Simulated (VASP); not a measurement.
These are PBEsol GGA, VASP's PBE PAW potentials (set 64) (plane waves; VASP) values and carry that method's errors.

Input for VASP

INCAR:
```
! general
SYSTEM =Ge
PREC   =Accurate
ENCUT  =500
LREAL  =.FALSE.   ! projection in real space or not
LASPH  =.TRUE.   ! aspherical one-centre terms

! electronic loop
EDIFF  =1E-6   ! SCF stop (eV)
NELM   =100   ! most electronic steps
ALGO   =Normal   ! blocked Davidson
LMAXMIX=4

! smearing
ISMEAR =0   ! Gaussian
SIGMA  =0.05   ! width (eV)

! functional
GGA    =PS

! ions
IBRION =2   ! conjugate gradients
NSW    =40   ! most ionic steps
ISIF   =3
EDIFFG =-0.02
PSTRESS=200   ! kbar

! output
LWAVE  =.FALSE.
LCHARG =.FALSE.
```

POSCAR:
```
Ge
1
    0.0000000000     2.6656808679     2.6656808679
    2.6656808679    -0.0000000000     2.6656808679
    2.6656808679     2.6656808679     0.0000000000
Ge
2
Direct
  0.0000000000   0.0000000000   0.0000000000
  0.2500000000   0.2500000000   0.2500000000
```

File KPOINTS:
```
Automatic
0
gamma
  9 9 9
```

POTCAR, in this order: Ge_d (PBE.64 set). Program: vasp_std.

The run wrote:

**OSZICAR**
```
       N       E                     dE             d eps       ncg     rms          rms(c)
DAV:   1     0.152888460564E+03    0.15289E+03   -0.14818E+04  1328   0.443E+03
DAV:   2     0.857048223764E+01   -0.14432E+03   -0.14156E+03  1260   0.517E+02
DAV:   3    -0.922907502772E+01   -0.17800E+02   -0.17700E+02  1376   0.141E+02
DAV:   4    -0.971108460811E+01   -0.48201E+00   -0.48132E+00  1460   0.270E+01
DAV:   5    -0.971859123970E+01   -0.75066E-02   -0.75063E-02  1420   0.336E+00    0.417E+00
DAV:   6    -0.955084555919E+01    0.16775E+00   -0.58348E-02  1344   0.245E+00    0.239E+00
DAV:   7    -0.946763517110E+01    0.83210E-01   -0.12371E-01  1326   0.301E+00    0.177E-01
DAV:   8    -0.946880528429E+01   -0.11701E-02   -0.77995E-03  1400   0.115E+00    0.548E-02
DAV:   9    -0.946891624226E+01   -0.11096E-03   -0.19556E-04  1504   0.159E-01    0.190E-02
DAV:  10    -0.946891142787E+01    0.48144E-05   -0.15773E-05  1678   0.635E-02    0.518E-03
DAV:  11    -0.946891253877E+01   -0.11109E-05   -0.22642E-06  1062   0.120E-02    0.314E-03
DAV:  12    -0.946891255140E+01   -0.12633E-07   -0.14550E-07   666   0.359E-03
   1 F= -.47398629E+01 E0= -.47398610E+01  d E =-.473986E+01
       N       E                     dE             d eps       ncg     rms          rms(c)
DAV:   1    -0.945072188355E+01    0.18191E-01   -0.25114E-01  1660   0.111E+01    0.814E-01
DAV:   2    -0.943686298730E+01    0.13859E-01   -0.18930E-02  1632   0.321E+00    0.399E-01
DAV:   3    -0.943251971853E+01    0.43433E-02   -0.68307E-03  1680   0.167E+00    0.101E-01
DAV:   4    -0.943222045077E+01    0.29927E-03   -0.87911E-04  1626   0.650E-01    0.201E-02
DAV:   5    -0.943220779823E+01    0.12653E-04   -0.77054E-05  1406   0.193E-01    0.160E-02
DAV:   6    -0.943220839132E+01   -0.59309E-06   -0.48319E-06  1428   0.459E-02
   2 F= -.47396106E+01 E0= -.47396070E+01  d E =0.252320E-03
       N       E                     dE             d eps       ncg     rms          rms(c)
DAV:   1    -0.946080943265E+01   -0.28602E-01   -0.89917E-02  1660   0.678E+00    0.482E-01
DAV:   2    -0.945594454925E+01    0.48649E-02   -0.65820E-03  1640   0.187E+00    0.237E-01
DAV:   3    -0.945439098621E+01    0.15536E-02   -0.24910E-03  1680   0.100E+00    0.585E-02
DAV:   4    -0.945427375212E+01    0.11723E-03   -0.32412E-04  1626   0.398E-01    0.116E-02
DAV:   5    -0.945427092199E+01    0.28301E-05   -0.30628E-05  1398   0.123E-01    0.971E-03
DAV:   6    -0.945427011736E+01    0.80464E-06   -0.18825E-06   826   0.306E-02
   3 F= -.47400227E+01 E0= -.47400202E+01  d E =-.159763E-03
```

**OUTCAR**
```
------------------------ aborting loop because EDIFF is reached ----------------------------------------
  FORCE on cell =-STRESS in cart. coord.  units (eV):
  Direction    XX          YY          ZZ          XY          YZ          ZX
  --------------------------------------------------------------------------------------
  Total        4.7139459      4.7139459      4.7139459      0.0000000      0.0000000      0.0000000
  in kB      199.9872048    199.9872048    199.9872048      0.0000000      0.0000000      0.0000000
  external PRESSURE =      -0.0127952 kB  Pullay stress =     200.0000000 kB
  volume of cell :       37.77
      direct lattice vectors                 reciprocal lattice vectors
     0.000000000  2.662896716  2.662896716    -0.187765450  0.187765450  0.187765450
     2.662896716  0.000000000  2.662896716     0.187765450 -0.187765450  0.187765450
     2.662896716  2.662896716  0.000000000     0.187765450  0.187765450 -0.187765450
 POSITION                                       TOTAL-FORCE (eV/Angst)
 -----------------------------------------------------------------------------------
      0.00000      0.00000      0.00000        -0.000000     -0.000000     -0.000000
      1.33145      1.33145      1.33145         0.000000      0.000000      0.000000
 -----------------------------------------------------------------------------------
    total drift:                                0.000000      0.000000      0.000000
  FREE ENERGIE OF THE ION-ELECTRON SYSTEM (eV)
  ---------------------------------------------------
  free  energy   TOTEN  =        -9.4542701174 eV

  energy  without entropy=       -9.4542652177  energy(sigma->0) =       -9.45426767
  enthalpy is  TOTEN    =        -4.7400226620 eV   P V=        4.7142474554

 reached required accuracy - stopping structural energy minimisation
```
(Selected blocks of OUTCAR.)

**CONTCAR**
```
Ge
   1.00000000000000
     0.0000000000000000    2.6628967163343686    2.6628967163343686
     2.6628967163343686    0.0000000000000000    2.6628967163343686
     2.6628967163343686    2.6628967163343686    0.0000000000000000
  Ge
     2
Direct
     0.0000000000000000    0.0000000000000000    0.0000000000000000
     0.2500000000000000    0.2500000000000000    0.2500000000000000
```

The compound is Ge in the diamond structure. This run relaxes it under an external pressure of 20 GPa, where real germanium has already left this structure for the denser, metallic β-tin phase, so the result describes compressed diamond-type Ge and not the stable phase. Symmetry was kept, so distortions that lower it aren't found.
